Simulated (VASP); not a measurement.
Input:

```xyz
3
Lattice="3.7578 0.0000 0.0000 -1.8789 3.2544 0.0000 0.0000 0.0000 6.1709" Properties=species:S:1:pos:R:3 pbc="T T T"
Pt     0.0000     0.0000     0.0000
Se     0.0000     2.1696     1.5736
Se     1.8789     1.0848     4.5973
```

These are PBE GGA, VASP's PBE PAW potentials (set 64) (plane waves; VASP) values and carry that method's errors. Settings: PREC = Normal, EDIFF = 1E-5, 400 eV cut-off, 9×9×5 Γ-centred mesh, Gaussian smearing of 0.050 eV, potentials Pt Se.

Without a dispersion term in the relaxation, distances and binding between the weakly bound layers, chains or molecules are unreliable, and so is what depends on them.

Problem. The ions are relaxed. Give the cell that the relaxation ends in.

Solution. 
```xyz
3
Lattice="3.7578 0.0000 0.0000 -1.8789 3.2544 0.0000 0.0000 0.0000 6.1709" Properties=species:S:1:pos:R:3 pbc="T T T"
Pt     0.0000     0.0000     0.0000
Se     0.0000     2.1696     1.3043
Se     1.8789     1.0848     4.8666
```
Space group P-3m1 (164), at a tolerance of 0.03 Å.

Problem. How much energy does the relaxation gain?

Solution. The energy (σ→0) changes by -224.6 meV/atom, in 3 ionic steps.

```tsv
step	E(σ→0) (eV)	max force (eV/Å)	pressure (GPa)	volume (Å³)
1	-13.6270	2.222	-10.71	75.47
2	-14.0343	1.534	-7.29	75.47
3	-14.3009	0.012	-0.13	75.47
```

The compound is PtSe2 in the 1T layered structure. This run relaxes the ions in a fixed cell. Symmetry was kept, so distortions that lower it aren't found.
